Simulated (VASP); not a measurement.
# Na2BrCl (R-3m) in VASP: further runs

Na2BrCl is run at these levels: r2SCAN; tasks: single point.

Everything below comes from runs of VASP 6.6.1. Logs are shortened: lines on timing, memory, paths and dates and some standing lists are left out, and cuts for length are marked.

## 1. The cell of the first run

It takes space group R-3m (No. 166, trigonal). Conventional cell: a = 4.052 Å, b = 4.052 Å, c = 20.163 Å, α = 90.00°, β = 90.00°, γ = 120.00°. Within 3.7 Å of Cl (site symmetry -3m) lie 6 Na at 2.83 Å. Br (site symmetry -3m) has 6 Na at 2.93 Å within 3.9 Å. Within 3.7 Å of Na (site symmetry 3m) lie 3 Cl at 2.83 Å and 3 Br at 2.93 Å.

## 2. Single point, r2SCAN (epitaxial xy strain -0.9%)

POSCAR reads:

```
Na2BrCl
1.0
    2.0260294382      1.1697286415      6.7210314564
   -2.0260294382      1.1697286415      6.7210314564
    0.0000000000     -2.3394572830      6.7210314564
Cl Br Na
1 1 2
Direct
    1.0000000000      0.0000000000      0.0000000000
    0.5000000000      0.5000000000      0.5000000000
    0.2542709301      0.2542709301      0.2542709301
    0.7457290699      0.7457290699      0.7457290699
```

INCAR.step1 reads:

```
ALGO = Normal
EDIFF = 1E-4
ENCUT = 520
GGA = PE
ISMEAR = 0
LASPH = T
LCHARG = F
LREAL = F
LWAVE = T
NBANDS = 22
NELM = 100
PREC = Accurate
SIGMA = 0.01
```

INCAR.step2 reads:

```
ALGO = Normal
EDIFF = 1E-7
ENCUT = 520
ISIF = 2
ISMEAR = 0
ISTART = 1
LASPH = T
LCHARG = F
LMIXTAU = T
LREAL = F
LWAVE = F
METAGGA = R2SCAN
NBANDS = 22
NELM = 100
PREC = Accurate
SIGMA = 0.01
```

KPOINTS reads:

```
k-points
0
Gamma
  8 8 8
```

Potentials or basis: VASP PAW PBE potentials, release 64 (Cl, Br, Na_pv).

On the command line:

```console
$ cat potpaw_PBE.64/Cl/POTCAR potpaw_PBE.64/Br/POTCAR potpaw_PBE.64/Na_pv/POTCAR > POTCAR
$ cp INCAR.step1 INCAR
$ mpirun -np 1 vasp_std > vasp.out
$ cp INCAR.step2 INCAR
$ mpirun -np 1 vasp_std > vasp.out
```

OUTCAR:

```text
EDIFF = 1E-7
   ENCUT = 520
   ISIF = 2
   ISMEAR = 0
   ISTART = 1
   LASPH = T
   LREAL = F
   METAGGA = R2SCAN
   NELM = 100
   PREC = Accurate

 ion  position               nearest neighbor table
   1  0.000  0.000  0.000-
   2  0.500  0.500  0.500-
   3  0.254  0.254  0.254-
   4  0.746  0.746  0.746-

  LATTYP: Found a trigonal (rhomboedric) cell.
 ALAT       =     7.1165528325
 COS(alpha) =     0.8379003255

  Lattice vectors:

 A1 = (   2.0260294382,   1.1697286415,   6.7210314564)
 A2 = (  -2.0260294382,   1.1697286415,   6.7210314564)
 A3 = (   0.0000000000,  -2.3394572830,   6.7210314564)

Analysis of symmetry for initial positions (statically):
=====================================================================
 Subroutine PRICEL returns:
 Original cell was already a primitive cell.

 Routine SETGRP: Setting up the symmetry group for a
 trigonal (rhombohedral) supercell.

 Subroutine GETGRP returns: Found 12 space group operations
 (whereof 12 operations were pure point group operations)
 out of a pool of 12 trial point group operations.

The static configuration has the point symmetry D_3d.

Analysis of symmetry for dynamics (positions and initial velocities):
=====================================================================
 Subroutine PRICEL returns:
 Original cell was already a primitive cell.

 Routine SETGRP: Setting up the symmetry group for a
 trigonal (rhombohedral) supercell.

 Subroutine GETGRP returns: Found 12 space group operations
 (whereof 12 operations were pure point group operations)
 out of a pool of 12 trial point group operations.

The dynamic configuration has the point symmetry D_3d.

 Subroutine INISYM returns: Found 12 space group operations
 (whereof 12 operations are pure point group operations),
 and found     1 'primitive' translations

----------------------------------------------------------------------------------------

                                     Primitive cell

  volume of cell :      95.5692

  direct lattice vectors                    reciprocal lattice vectors
     2.026029438  1.169728642  6.721031456     0.246788122  0.142483189  0.049595562
    -2.026029438  1.169728642  6.721031456    -0.246788122  0.142483189  0.049595562
[... 79 lines left out ...]
 SYSTEM =  unknown system
   PREC   = accura    normal or accurate (medium, high low for compatibility)
   ISTART =      1    job   : 0-new  1-cont  2-samecut
   ICHARG =      0    charge: 1-file 2-atom 10-const
   ISPIN  =      1    spin polarized calculation?
   LNONCOLLINEAR =      F non collinear calculations
   LSORBIT =      F    spin-orbit coupling
   LASPH  =      T    aspherical Exc in radial PAW
   ENCUT  =  520.0 eV  38.22 Ry    6.18 a.u.  13.23 13.23 13.23*2*pi/ulx,y,z
   NELM   =    100;   NELMIN=  2; NELMDL=  0     # of ELM steps
   EDIFF  = 0.1E-06   stopping-criterion for ELM
   LREAL  =      F    real-space projection
   EDIFFG = 0.1E-05   stopping-criterion for IOM
   NSW    =      0    number of steps for IOM
   IBRION =     -1    ionic relax: 0-MD 1-quasi-New 2-CG
   NFREE  =      0    steps in history (QN), initial steepest desc. (CG)
   ISIF   =      2    stress and relaxation
   ISYM   =      2    0-nonsym 1-usesym 2-fastsym
   POTIM  = 0.5000    time-step for ionic-motion
   TEBEG  =    0.0;   TEEND  =   0.0 temperature during run
   PSTRESS=    0.0 pullay stress
   NELECT =      28.0000    total number of electrons
   NUPDOWN=      -1.0000    fix difference up-down
   EMIN   =  10.00;   EMAX   =-10.00  energy-range for DOS
   EFERMI =   0.00;   METHOD = LEGACY
   ISMEAR =     0;   SIGMA  =   0.01  broadening in eV -4-tet -1-fermi 0-gaus
   EFERMI_NEDOS =   21; number of points for ismear=-14 and -15
   IALGO  =     38    algorithm
   IMIX   =      4    mixing-type and parameters
     AMIX     =   0.40;   BMIX     =  1.00
     AMIX_MAG =   1.60;   BMIX_MAG =  1.00
  volume/ion in A,a.u.               =      23.89       161.23
  Fermi-wavevector in a.u.,A,eV,Ry     =   1.087314  2.054725 16.085500  1.182251
  Thomas-Fermi vector in A             =   2.223470
   LORBIT       =      0    0 simple, 1 ext, 2 COOP (PROOUT), +10 PAW based schemes
   METAGGA = R2SCAN    functional components
   LHFCALC =     F    Hartree Fock is set to
   AEXX    =    0.0000 exact exchange contribution
   IVDW    =     0    specifies the selected vdW correction
   LEPSILON=     F    determine dielectric tensor
   LRPA    =     F    only Hartree local field effects (RPA)
 non-spin polarized calculation
 Gauss-broadening in eV      SIGMA  =   0.01
  energy-cutoff  :      520.00
  volume of cell :       95.57
 maximum number of plane-waves:      2610
 NGX is ok and might be reduce to    54
   NGX = 27   NGY = 27   NGZ = 27

 number of electron      28.0000005 magnetization

 Free energy of the ion-electron system (eV)
  ---------------------------------------------------
  ext. energy  EPLUGINS =         0.00000000
  ---------------------------------------------------
  free energy    TOTEN  =       -34.20868844 eV

  energy without entropy =      -34.20868844  energy(sigma->0) =      -34.20868844

 E-fermi :  -0.5201     XC(G=0):  -8.6163

 val. band max:       -0.6209099845   @ k =   0.0000   0.0000   0.0000
 cond. band min:       4.4582592253   @ k =   0.0000   0.0000   0.0000
 fundamental gap:      5.0791692098
 Fermi energy:        -0.5201450435

 k-point     1 :       0.0000    0.0000    0.0000
  band No.  band energies     occupation
      1     -22.9463      2.00000
      2     -22.9259      2.00000
      3     -22.9259      2.00000
      4     -22.9244      2.00000
      5     -22.9244      2.00000
      6     -22.9233      2.00000
[... 589 lines left out ...]
     21      11.0521      0.00000
     22      11.3465      0.00000

 [... further k-points ...]
[... 5 lines left out ...]
  --------------------------------------------------------------------------------------
  -------------------------------------------------------------------------------------
  Total        0.1079272      0.1079272     -0.0860687     -0.0000000      0.0000000     -0.0000000
  in kB        1.8093532      1.8093532     -1.4429050     -0.0000000      0.0000000     -0.0000000
  external PRESSURE =       0.7252672 kB  Pullay stress =       0.0000000 kB

 VOLUME and BASIS-vectors are now :
 -----------------------------------------------------------------------------
  energy-cutoff  :      520.00
  volume of cell :       95.57
      direct lattice vectors                 reciprocal lattice vectors
     2.026029438  1.169728642  6.721031456     0.246788122  0.142483189  0.049595562
    -2.026029438  1.169728642  6.721031456    -0.246788122  0.142483189  0.049595562
     0.000000000 -2.339457283  6.721031456     0.000000000 -0.284966377  0.049595562

 POSITION                                       TOTAL-FORCE (eV/Angst)
 -----------------------------------------------------------------------------------
      0.00000      0.00000      0.00000        -0.000000      0.000000      0.000000
      0.00000      0.00000     10.08155         0.000000     -0.000000      0.000000
      0.00000      0.00000      5.12689        -0.000000      0.000000     -0.010536
      0.00000      0.00000     15.03621        -0.000000     -0.000000      0.010536
 -----------------------------------------------------------------------------------
    total drift:                               -0.000000     -0.000000      0.000000

  FREE ENERGIE OF THE ION-ELECTRON SYSTEM (eV)
  ---------------------------------------------------
  free  energy   TOTEN  =       -34.2086884413 eV

  energy  without entropy=      -34.2086884413  energy(sigma->0) =      -34.20868844
```

OUTCAR.step1:

```text
EDIFF = 1E-4
   ENCUT = 520
   GGA = PE
   ISMEAR = 0
[... 830 lines left out ...]
      0.00000      0.00000      0.00000         0.000000     -0.000000      0.000000
      0.00000      0.00000     10.08155         0.000000     -0.000000      0.000000
      0.00000      0.00000      5.12689         0.000000     -0.000000      0.004963
      0.00000      0.00000     15.03621         0.000000      0.000000     -0.004963
 -----------------------------------------------------------------------------------
    total drift:                               -0.000000     -0.000000      0.000000

  FREE ENERGIE OF THE ION-ELECTRON SYSTEM (eV)
  ---------------------------------------------------
  free  energy   TOTEN  =       -12.8520300247 eV

  energy  without entropy=      -12.8520300247  energy(sigma->0) =      -12.85203002
```

Wall time 42 min (1 thread of Intel Xeon Platinum 8375C at 2.90GHz (Ice Lake), shared host); peak memory 0.52 GiB.

What came out:

- Free energy: -34.2087 eV
- Pressure: 0.1 GPa
- Largest force: 0.011 eV/Å
- Band gap on the k mesh: 5.08 eV, direct

Forces on the atoms (eV/Å):
```
Cl   0.000  0.000  0.000
Br   0.000  0.000  0.000
Na   0.000  0.000 -0.011
Na   0.000  0.000  0.011
```

Caveat: the cell differs from its parent crystal (epitaxial xy strain -0.9%); the PAW data sets were made with another functional, which shifts forces and pressure a little.

## 3. Single point, r2SCAN (strain -5.9%)

POSCAR reads:

```
Na2BrCl
1.0
    1.9236448559      1.1106168754      6.2832779576
   -1.9236448559      1.1106168754      6.2832779576
    0.0000000000     -2.2212337508      6.2832779576
Cl Br Na
1 1 2
Direct
    1.0000000000      0.0000000000      0.0000000000
    0.5000000000      0.5000000000      0.5000000000
    0.2547760599      0.2547760599      0.2547760599
    0.7452239401      0.7452239401      0.7452239401
```

INCAR.step1 reads:

```
SYSTEM = Na2BrCl
PREC = Accurate
ENCUT = 520
ISMEAR = 0
SIGMA = 0.01
LREAL = .False.
LASPH = .True.
NELM = 100
NBANDS = 22
GGA = PE
ALGO = Normal
EDIFF = 1E-4
LWAVE = .True.
LCHARG = .False.
```

INCAR.step2 reads:

```
SYSTEM = Na2BrCl
PREC = Accurate
ENCUT = 520
EDIFF = 1E-7
ISMEAR = 0
SIGMA = 0.01
LREAL = .False.
LASPH = .True.
NELM = 100
ALGO = Normal
ISIF = 2
LWAVE = .False.
LCHARG = .True.
METAGGA = R2SCAN
LMIXTAU = .True.
LELF = .True.
LVHAR = .True.
NBANDS = 22
ISTART = 1
```

KPOINTS reads:

```
regular mesh
0
Gamma
  8 8 8
  0 0 0
```

Potentials or basis: VASP PAW PBE potentials, release 64 (Cl, Br, Na_pv).

On the command line:

```console
$ cat potpaw_PBE.64/Cl/POTCAR potpaw_PBE.64/Br/POTCAR potpaw_PBE.64/Na_pv/POTCAR > POTCAR
$ cp INCAR.step1 INCAR
$ mpirun -np 1 vasp_std > vasp.out
$ cp INCAR.step2 INCAR
$ mpirun -np 1 vasp_std > vasp.out
```

It took 46 min on 1 thread of Intel Xeon Platinum 8375C at 2.90GHz (Ice Lake), shared host; peak memory 0.44 GiB.

It converged, with:

| Item | Value |
| --- | --- |
| Free energy | -33.9470 eV |
| Pressure | 6.6 GPa |
| Band gap on the k mesh | 5.78 eV, direct |

Levels at points of the mesh, in eV from the valence-band top:
```
           k point  band 11  band 12  band 13  band 14  band 15  band 16  band 17  band 18
(0.00, 0.00, 0.00)    -1.27    -0.43     0.00     0.00     5.78     7.28    10.76    10.76
(0.50, 0.00, 0.00)    -1.90    -1.59    -1.27    -0.59     8.15     8.20     9.36    10.14
(0.50, 0.50, 0.00)    -1.63    -1.39    -0.75    -0.53     7.19     7.37     7.73    10.97
(0.50, 0.50, 0.50)    -1.24    -1.24    -0.05    -0.05     7.12     7.40     9.89    10.66
```

Caveat: the cell differs from its parent crystal (strain -5.9%); the PAW data sets were made with another functional, which shifts forces and pressure a little. A k mesh can miss the band edges.
